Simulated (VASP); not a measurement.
# YSi2Pd2 (I4/mmm) in VASP: single point with r2SCAN

Aim: the single point of YSi2Pd2 with r2SCAN.

All numbers are computed with VASP 6.6.1; they aren't measurements. Logs are shortened: lines on timing, memory, paths and dates and some standing lists are left out, and cuts for length are marked.

### Step 1. The cell of the first run

It takes space group I4/mmm (No. 139, tetragonal). The conventional cell has a = 3.948 Å, b = 3.948 Å, c = 10.184 Å, α = 90.00°, β = 90.00°, γ = 90.00°. Si (site symmetry 4mm) has 4 Pd at 2.35 Å and 1 Si at 2.55 Å and 4 Y at 3.07 Å within 3.1 Å. Pd (site symmetry -4m2) has 4 Si at 2.35 Å and 4 Pd at 2.79 Å and 4 Y at 3.22 Å within 3.3 Å. Within 4.0 Å of Y (site symmetry 4/mmm) lie 10 Si at 3.07 to 3.82 Å and 8 Pd at 3.22 Å and 4 Y at 3.95 Å.

### Step 2. Single point, r2SCAN

POSCAR

```
YSi2Pd2
1.0
    0.0000000000      3.9475680000      0.0000000000
    3.9475680000      0.0000000000      0.0000000000
    1.9737840000      1.9737840000     -5.0920860000
Si Pd Y
2 2 1
Direct
    0.3750000000      0.3750000000      0.2500000000
    0.6250000000      0.6250000000      0.7500000000
    0.7500000000      0.2500000000      0.5000000000
    0.2500000000      0.7500000000      0.5000000000
    0.0000000000      0.0000000000      0.0000000000
```

INCAR.step1

```
PREC = Accurate
ENCUT = 520
ISMEAR = -1
SIGMA = 0.1
LREAL = False
LASPH = True
NELM = 60
NBANDS = 28
GGA = PE
ALGO = Normal
EDIFF = 1E-4
LWAVE = True
LCHARG = False
```

INCAR.step2

```
PREC = Accurate
ENCUT = 520
EDIFF = 1E-6
ISMEAR = -1
SIGMA = 0.1
LREAL = False
LASPH = True
NELM = 60
ALGO = Normal
ISIF = 2
LWAVE = False
LCHARG = False
METAGGA = R2SCAN
LMIXTAU = True
NBANDS = 28
ISTART = 1
```

KPOINTS

```
regular mesh
0
Gamma
  9 9 9
```

Potentials or basis: VASP PAW PBE potentials, release 64 (Si, Pd, Y_sv).

Launch:

```sh
$ cat potpaw_PBE.64/Si/POTCAR potpaw_PBE.64/Pd/POTCAR potpaw_PBE.64/Y_sv/POTCAR > POTCAR
$ cp INCAR.step1 INCAR
$ mpirun -np 1 vasp_std > vasp.out
$ cp INCAR.step2 INCAR
$ mpirun -np 1 vasp_std > vasp.out
```

OUTCAR:

```text
PREC = Accurate
   ENCUT = 520
   EDIFF = 1E-6
   ISMEAR = -1
   LREAL = False
   LASPH = True
   NELM = 60
   ISIF = 2
   METAGGA = R2SCAN
   ISTART = 1

 ion  position               nearest neighbor table
   1  0.375  0.375  0.250-   3 2.35   4 2.35   4 2.35   3 2.35   2 2.55   5 3.07   5 3.07   5 3.07
                             5 3.07
   2  0.625  0.625  0.750-   4 2.35   3 2.35   3 2.35   4 2.35   1 2.55   5 3.07   5 3.07   5 3.07
                             5 3.07
   3  0.750  0.250  0.500-   1 2.35   1 2.35   2 2.35   2 2.35   4 2.79   4 2.79   4 2.79   4 2.79
                             5 3.22   5 3.22   5 3.22   5 3.22
   4  0.250  0.750  0.500-   1 2.35   1 2.35   2 2.35   2 2.35   3 2.79   3 2.79   3 2.79   3 2.79
                             5 3.22   5 3.22   5 3.22   5 3.22
   5  0.000  0.000  0.000-   2 3.07   2 3.07   2 3.07   1 3.07   2 3.07   1 3.07   1 3.07   1 3.07
                             4 3.22   3 3.22   4 3.22   3 3.22   3 3.22   4 3.22   4 3.22   3 3.22

  LATTYP: Found a body centered tetragonal cell.
 ALAT       =     3.9475680000
 C/A-ratio  =     2.5798598023

  Lattice vectors:

 A1 = (  -1.9737840000,   1.9737840000,   5.0920860000)
 A2 = (   1.9737840000,  -1.9737840000,   5.0920860000)
 A3 = (   1.9737840000,   1.9737840000,  -5.0920860000)

Analysis of symmetry for initial positions (statically):
=====================================================================
 Subroutine PRICEL returns:
 Original cell was already a primitive cell.

 Routine SETGRP: Setting up the symmetry group for a
 body centered tetragonal supercell.

 Subroutine GETGRP returns: Found 16 space group operations
 (whereof 16 operations were pure point group operations)
 out of a pool of 16 trial point group operations.

The static configuration has the point symmetry D_4h.

Analysis of symmetry for dynamics (positions and initial velocities):
=====================================================================
 Subroutine PRICEL returns:
 Original cell was already a primitive cell.

 Routine SETGRP: Setting up the symmetry group for a
 body centered tetragonal supercell.

 Subroutine GETGRP returns: Found 16 space group operations
 (whereof 16 operations were pure point group operations)
 out of a pool of 16 trial point group operations.

The dynamic configuration has the point symmetry D_4h.

 Subroutine INISYM returns: Found 16 space group operations
 (whereof 16 operations are pure point group operations),
 and found     1 'primitive' translations

----------------------------------------------------------------------------------------

                                     Primitive cell

  volume of cell :      79.3515

  direct lattice vectors                    reciprocal lattice vectors
     0.000000000  3.947568000  0.000000000     0.000000000  0.253320525  0.098191586
     3.947568000  0.000000000  0.000000000     0.253320525  0.000000000  0.098191586
     1.973784000  1.973784000 -5.092086000     0.000000000  0.000000000 -0.196383172

  length of vectors
     3.947568000  3.947568000  5.806977388     0.271685252  0.271685252  0.196383172

  position of ions in fractional coordinates (direct lattice)
     0.375000000  0.375000000  0.250000000
     0.625000000  0.625000000  0.750000000
     0.750000000  0.250000000  0.500000000
     0.250000000  0.750000000  0.500000000
     0.000000000  0.000000000  0.000000000

  ion indices of the primitive-cell ions
   primitive index   ion index
                 1           1
                 2           2
                 3           3
                 4           4
                 5           5

----------------------------------------------------------------------------------------

 KPOINTS: regular mesh

Automatic generation of k-mesh.
 Grid dimensions read from file:
 generate k-points for:    9    9    9

 Generating k-lattice:

  Cartesian coordinates                     Fractional coordinates (reciprocal lattice)
     0.000000000  0.028146725  0.010910176     0.111111111  0.000000000  0.000000000
     0.028146725  0.000000000  0.010910176     0.000000000  0.111111111  0.000000000
     0.000000000  0.000000000 -0.021820352     0.000000000  0.000000000  0.111111111

  Length of vectors
     0.030187250  0.030187250  0.021820352

  Shift w.r.t. Gamma in fractional coordinates (k-lattice)
     0.000000000  0.000000000  0.000000000

 Subroutine IBZKPT returns following result:
 ===========================================

 Found     75 irreducible k-points:

 Following reciprocal coordinates:
            Coordinates               Weight
  0.000000  0.000000  0.000000      1.000000
  0.111111  0.000000  0.000000      8.000000
  0.222222  0.000000  0.000000      8.000000
  0.333333  0.000000  0.000000      8.000000
  0.444444  0.000000  0.000000      8.000000
  0.111111  0.111111  0.000000      8.000000
[... 16 lines left out ...]
 -0.333333  0.333333  0.000000      4.000000
  0.444444  0.444444  0.000000      8.000000
 [... further k-points ...]
   k-points           NKPTS =     75   k-points in BZ     NKDIM =     75   number of bands    NBANDS=     28
   number of dos      NEDOS =    301   number of ions     NIONS =      5
   total plane-waves  NPLWV =  43200
   dimension x,y,z NGX =    30 NGY =   30 NGZ =   48
   dimension x,y,z NGXF=    60 NGYF=   60 NGZF=   96
   ions per type =               2   2   1
   NGX,Y,Z   is equivalent  to a cutoff of  12.63, 12.63, 13.74 a.u.
   NGXF,Y,Z  is equivalent  to a cutoff of  25.27, 25.27, 27.48 a.u.
 SYSTEM =  unknown system
   PREC   = accura    normal or accurate (medium, high low for compatibility)
   ISTART =      1    job   : 0-new  1-cont  2-samecut
   ICHARG =      0    charge: 1-file 2-atom 10-const
   ISPIN  =      1    spin polarized calculation?
   LNONCOLLINEAR =      F non collinear calculations
   LSORBIT =      F    spin-orbit coupling
   LASPH  =      T    aspherical Exc in radial PAW
   ENCUT  =  520.0 eV  38.22 Ry    6.18 a.u.   7.34  7.34 10.80*2*pi/ulx,y,z
   NELM   =     60;   NELMIN=  2; NELMDL=  0     # of ELM steps
   EDIFF  = 0.1E-05   stopping-criterion for ELM
   LREAL  =      F    real-space projection
   EDIFFG = 0.1E-04   stopping-criterion for IOM
   NSW    =      0    number of steps for IOM
   IBRION =     -1    ionic relax: 0-MD 1-quasi-New 2-CG
   NFREE  =      0    steps in history (QN), initial steepest desc. (CG)
   ISIF   =      2    stress and relaxation
   ISYM   =      2    0-nonsym 1-usesym 2-fastsym
   POTIM  = 0.5000    time-step for ionic-motion
   TEBEG  =    0.0;   TEEND  =   0.0 temperature during run
   PSTRESS=    0.0 pullay stress
   NELECT =      39.0000    total number of electrons
   NUPDOWN=      -1.0000    fix difference up-down
   EMIN   =  10.00;   EMAX   =-10.00  energy-range for DOS
   EFERMI =   0.00;   METHOD = LEGACY
   ISMEAR =    -1;   SIGMA  =   0.10  broadening in eV -4-tet -1-fermi 0-gaus
   EFERMI_NEDOS =   21; number of points for ismear=-14 and -15
   IALGO  =     38    algorithm
   IMIX   =      4    mixing-type and parameters
     AMIX     =   0.40;   BMIX     =  1.00
     AMIX_MAG =   1.60;   BMIX_MAG =  1.00
  volume/ion in A,a.u.               =      15.87       107.10
  Fermi-wavevector in a.u.,A,eV,Ry     =   1.291947  2.441426 22.709854  1.669127
  Thomas-Fermi vector in A             =   2.423685
   LORBIT       =      0    0 simple, 1 ext, 2 COOP (PROOUT), +10 PAW based schemes
   METAGGA = R2SCAN    functional components
   LHFCALC =     F    Hartree Fock is set to
   AEXX    =    0.0000 exact exchange contribution
   IVDW    =     0    specifies the selected vdW correction
   LEPSILON=     F    determine dielectric tensor
   LRPA    =     F    only Hartree local field effects (RPA)
 non-spin polarized calculation
  energy-cutoff  :      520.00
  volume of cell :       79.35
 maximum number of plane-waves:      2179
 NGX is ok and might be reduce to    30
   NGX = 15   NGY = 15   NGZ = 21

 number of electron      39.0000010 magnetization

 Free energy of the ion-electron system (eV)
  ---------------------------------------------------
  ext. energy  EPLUGINS =         0.00000000
  ---------------------------------------------------
  free energy    TOTEN  =       -88.10509486 eV

  energy without entropy =      -88.01870602  energy(sigma->0) =      -88.06190044

 E-fermi :   9.2191     XC(G=0): -12.7143

 val. band max:        9.2145560876   @ k =  -0.3333   0.3333   0.1111
 cond. band min:       9.2227949459   @ k =  -0.2222  -0.3333   0.2222
 fundamental gap:      0.0082388584
 Fermi energy:         9.2191000807

 k-point     1 :       0.0000    0.0000    0.0000
  band No.  band energies     occupation
      1     -34.6781      2.00000
      2     -14.1297      2.00000
      3     -13.9946      2.00000
      4     -13.9946      2.00000
      5      -2.5529      2.00000
      6       0.1683      2.00000
[... 20 lines left out ...]
     27      14.9589      0.00000
     28      14.9589      0.00000

 k-point     2 :       0.1111    0.0000    0.0000
  band No.  band energies     occupation
      1     -34.6772      2.00000
      2     -14.1283      2.00000
      3     -14.0143      2.00000
      4     -13.9923      2.00000
      5      -2.4095      2.00000
      6       0.1865      2.00000
[... 20 lines left out ...]
     27      14.9588      0.00000
     28      15.0172      0.00000

 k-point     3 :       0.2222    0.0000    0.0000
  band No.  band energies     occupation
      1     -34.6749      2.00000
      2     -14.1244      2.00000
      3     -14.0635      2.00000
      4     -13.9866      2.00000
      5      -2.0097      2.00000
      6       0.2168      2.00000
[... 616 lines left out ...]
      3     -14.1007      2.00000
      4     -14.0881      2.00000
      5      -1.0495      2.00000
      6       0.6974      2.00000
[... 20 lines left out ...]
     27      14.3507      0.00000
     28      14.8115      0.00000

 k-point    24 :       0.4444    0.4444    0.0000
  band No.  band energies     occupation
      1     -34.6635      2.00000
      2     -14.1212      2.00000
      3     -14.1166      2.00000
      4     -14.0994      2.00000
      5      -0.7480      2.00000
      6       0.7048      2.00000
[... 20 lines left out ...]
     27      14.8842      0.00000
     28      15.0197      0.00000

 [... further k-points ...]

------------------------ aborting loop because EDIFF is reached ----------------------------------------

  FORCE on cell =-STRESS in cart. coord.  units (eV):
  Direction    XX          YY          ZZ          XY          YZ          ZX
  --------------------------------------------------------------------------------------
  -------------------------------------------------------------------------------------
  Total        9.6016716      9.6016716      2.9640064      0.0000000      0.0000000      0.0000000
  in kB      193.8663631    193.8663631     59.8459482      0.0000000      0.0000000      0.0000000
  external PRESSURE =     149.1928914 kB  Pullay stress =       0.0000000 kB

 VOLUME and BASIS-vectors are now :
 -----------------------------------------------------------------------------
  energy-cutoff  :      520.00
  volume of cell :       79.35
      direct lattice vectors                 reciprocal lattice vectors
     0.000000000  3.947568000  0.000000000     0.000000000  0.253320525  0.098191586
     3.947568000  0.000000000  0.000000000     0.253320525  0.000000000  0.098191586
     1.973784000  1.973784000 -5.092086000     0.000000000  0.000000000 -0.196383172

 POSITION                                       TOTAL-FORCE (eV/Angst)
 -----------------------------------------------------------------------------------
      1.97378      1.97378     -1.27302        -0.000000     -0.000000      2.413378
      3.94757      3.94757     -3.81906         0.000000      0.000000     -2.413378
      1.97378      3.94757     -2.54604         0.000000      0.000000     -0.000000
      3.94757      1.97378     -2.54604        -0.000000     -0.000000      0.000000
      0.00000      0.00000      0.00000        -0.000000     -0.000000      0.000000
 -----------------------------------------------------------------------------------
    total drift:                                0.000000     -0.000000     -0.000000

  FREE ENERGIE OF THE ION-ELECTRON SYSTEM (eV)
  ---------------------------------------------------
  free  energy   TOTEN  =       -88.1050948594 eV

  energy  without entropy=      -88.0187060162  energy(sigma->0) =      -88.06190044
```

Wall time 11 min (1 thread of Intel Xeon Platinum 8375C at 2.90GHz (Ice Lake), shared host); peak memory 0.34 GiB.

What came out:

```
Free energy            : -88.1051 eV
Pressure               : 14.9 GPa
Largest force          : 2.413 eV/Å
Band gap on the k mesh : zero (an odd number of electrons rules out a gap without spin polarisation)
```

Forces on the atoms (eV/Å):
```
Si   0.000  0.000  2.413
Si   0.000  0.000 -2.413
Pd   0.000  0.000  0.000
Pd   0.000  0.000  0.000
Y    0.000  0.000  0.000
```

Caveat: the cell stands under pressure; the PAW data sets were made with another functional, which shifts forces and pressure a little.
